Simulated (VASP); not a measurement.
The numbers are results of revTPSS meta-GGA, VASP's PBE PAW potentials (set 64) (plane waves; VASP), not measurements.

VASP ran on this input.

**KPOINTS**
```
Automatic mesh
0
Gamma
10 10 8
0 0 0
```

### POSCAR
```
ZrB2
1.0
  1.5773694155  -2.7320844331   0.0000000000
  1.5773694155   2.7320844331   0.0000000000
  0.0000000000   0.0000000000   3.5119726413
Zr B
1 2
Cart
  0.0000000000   0.0000000000   0.0000000000
  1.5773694155   0.9106966324   1.7559863206
  1.5773694155  -0.9106966324   1.7559863206
```

**INCAR**
```
SYSTEM = ZrB2
PREC = Accurate; ENCUT = 520; LREAL = .False.
LASPH = .True.
EDIFF = 1E-6; NELM = 100; ALGO = Normal
LMAXMIX = 4; LMIXTAU = .True.
ISMEAR = 1; SIGMA = 0.1
METAGGA = RTPSS
IBRION = 2; NSW = 60; ISIF = 3
EDIFFG = -0.02
LWAVE = .False.; LCHARG = .False.
```

POTCAR, in this order: Zr_sv B (PBE.64 set). Program: vasp_std.

The resulting files:

### OSZICAR
```
       N       E                     dE             d eps       ncg     rms          rms(c)
DAV:   1     0.517343798606E+03    0.51734E+03   -0.76514E+07  1820   0.139E+08
DAV:   2    -0.640696388863E+05   -0.64587E+05   -0.63006E+05  3632   0.104E+03
DAV:   3     0.704198474280E+02    0.64140E+05   -0.35011E+04  3064   0.141E+04
DAV:   4    -0.314091521758E+04   -0.32113E+04   -0.28819E+04  3520   0.650E+02
DAV:   5    -0.135838188413E+04    0.17825E+04   -0.23848E+04  3280   0.225E+03    0.747E+01
DAV:   6    -0.909518090827E+01    0.13493E+04   -0.17401E+03  2154   0.403E+02    0.149E+01
DAV:   7    -0.168476804730E+02   -0.77525E+01   -0.68830E+01  2318   0.767E+01    0.127E+01
DAV:   8    -0.162155649644E+02    0.63212E+00   -0.79022E+00  2829   0.205E+01    0.391E+00
DAV:   9    -0.155387623443E+02    0.67680E+00   -0.42343E+00  2680   0.183E+01    0.615E+00
DAV:  10    -0.166777512420E+02   -0.11390E+01   -0.12902E+00  1870   0.150E+01    0.121E+00
DAV:  11    -0.167104395624E+02   -0.32688E-01   -0.21200E-01  2819   0.316E+00    0.755E-01
DAV:  12    -0.167111008091E+02   -0.66125E-03   -0.23891E-03  2309   0.458E-01    0.564E-01
DAV:  13    -0.167228353538E+02   -0.11735E-01   -0.55628E-03  2035   0.824E-01    0.185E-01
DAV:  14    -0.167107136876E+02    0.12122E-01   -0.44079E-03  1970   0.704E-01    0.342E-02
DAV:  15    -0.167111116981E+02   -0.39801E-03   -0.12315E-04  2920   0.980E-02    0.275E-02
DAV:  16    -0.167110770214E+02    0.34677E-04   -0.25390E-05  2122   0.572E-02    0.104E-02
DAV:  17    -0.167111646510E+02   -0.87630E-04   -0.23582E-05  1986   0.602E-02    0.362E-03
DAV:  18    -0.167111695285E+02   -0.48775E-05   -0.21553E-06  2157   0.127E-02    0.429E-03
DAV:  19    -0.167111668385E+02    0.26900E-05   -0.33503E-07  1110   0.654E-03    0.356E-03
DAV:  20    -0.167111710511E+02   -0.42127E-05   -0.54588E-07  1040   0.905E-03    0.971E-04
DAV:  21    -0.167111700293E+02    0.10218E-05   -0.61507E-08  1010   0.297E-03    0.103E-03
DAV:  22    -0.167111701027E+02   -0.73360E-07   -0.13636E-08   945   0.106E-03
   1 F= -.16711170E+02 E0= -.16711057E+02  d E =-.167112E+02
       N       E                     dE             d eps       ncg     rms          rms(c)
DAV:   1    -0.167245537292E+02   -0.13384E-01   -0.51108E-01  2092   0.790E+00    0.150E+00
DAV:   2    -0.167094737146E+02    0.15080E-01   -0.48183E-02  2173   0.258E+00    0.422E-01
DAV:   3    -0.167100259087E+02   -0.55219E-03   -0.23070E-02  2508   0.832E-01    0.182E-01
DAV:   4    -0.167103082542E+02   -0.28235E-03   -0.87130E-04  2220   0.298E-01    0.791E-02
DAV:   5    -0.167103044697E+02    0.37844E-05   -0.12055E-03  2099   0.275E-01    0.662E-02
DAV:   6    -0.167107049603E+02   -0.40049E-03   -0.20192E-04  2005   0.187E-01    0.418E-02
DAV:   7    -0.167107178161E+02   -0.12856E-04   -0.13399E-05  2386   0.416E-02    0.407E-03
DAV:   8    -0.167107168444E+02    0.97170E-06   -0.26013E-06  1720   0.203E-02
   2 F= -.16710717E+02 E0= -.16710604E+02  d E =0.453258E-03
       N       E                     dE             d eps       ncg     rms          rms(c)
DAV:   1    -0.167163215527E+02   -0.56037E-02   -0.16454E-01  2077   0.447E+00    0.854E-01
DAV:   2    -0.167113785265E+02    0.49430E-02   -0.14574E-02  2163   0.143E+00    0.241E-01
DAV:   3    -0.167115904481E+02   -0.21192E-03   -0.76764E-03  2628   0.479E-01    0.108E-01
DAV:   4    -0.167117011899E+02   -0.11074E-03   -0.26201E-04  2205   0.163E-01    0.434E-02
DAV:   5    -0.167116865324E+02    0.14657E-04   -0.36709E-04  2286   0.159E-01    0.427E-02
DAV:   6    -0.167118245504E+02   -0.13802E-03   -0.43051E-05  2085   0.842E-02    0.282E-02
DAV:   7    -0.167118418850E+02   -0.17335E-04   -0.73478E-06  2324   0.323E-02    0.232E-03
DAV:   8    -0.167118459945E+02   -0.41095E-05   -0.17123E-06  1262   0.177E-02    0.101E-03
DAV:   9    -0.167118460802E+02   -0.85749E-07   -0.17724E-07   935   0.562E-03
   3 F= -.16711846E+02 E0= -.16711733E+02  d E =-.675978E-03
```

File OUTCAR:
```
------------------------ aborting loop because EDIFF is reached ----------------------------------------
  FORCE on cell =-STRESS in cart. coord.  units (eV):
  Direction    XX          YY          ZZ          XY          YZ          ZX
  --------------------------------------------------------------------------------------
  Total        0.0007602      0.0007602     -0.0024585      0.0000000     -0.0000000      0.0000000
  in kB        0.0400259      0.0400259     -0.1294403      0.0000000     -0.0000000      0.0000000
  external PRESSURE =      -0.0164628 kB  Pullay stress =       0.0000000 kB
  volume of cell :       30.43
      direct lattice vectors                 reciprocal lattice vectors
     1.580324322 -2.737202484  0.000000000     0.316390752 -0.182668255  0.000000000
     1.580324322  2.737202484 -0.000000000     0.316390752  0.182668255  0.000000000
    -0.000000000 -0.000000000  3.517474268     0.000000000  0.000000000  0.284294901
 POSITION                                       TOTAL-FORCE (eV/Angst)
 -----------------------------------------------------------------------------------
      0.00000     -0.00000      0.00000         0.000000      0.000000     -0.000000
      1.58032      0.91240      1.75874        -0.000000      0.000000      0.000000
      1.58032     -0.91240      1.75874         0.000000     -0.000000     -0.000000
 -----------------------------------------------------------------------------------
    total drift:                                0.000000     -0.000000      0.000000
  FREE ENERGIE OF THE ION-ELECTRON SYSTEM (eV)
  ---------------------------------------------------
  free  energy   TOTEN  =       -16.7118460802 eV

  energy  without entropy=      -16.7115071689  energy(sigma->0) =      -16.71173311

 reached required accuracy - stopping structural energy minimisation
```
(Selected blocks of OUTCAR.)

File CONTCAR:
```
ZrB2
   1.00000000000000
     1.5803243220568886   -2.7372024839910178    0.0000000000000000
     1.5803243220568886    2.7372024839910178   -0.0000000000000000
    -0.0000000000000000   -0.0000000000000000    3.5174742675188950
  Zr              B
     1     2
Direct
     0.0000000000000000    0.0000000000000000    0.0000000000000000
     0.3333330000000032    0.6666669999999968    0.5000000000000000
     0.6666669999999968    0.3333330000000032    0.5000000000000000
```

The compound is ZrB2 in the AlB2 type structure. This run relaxes it. Symmetry was kept, so distortions that lower it aren't found. The start is the result of an earlier pass.
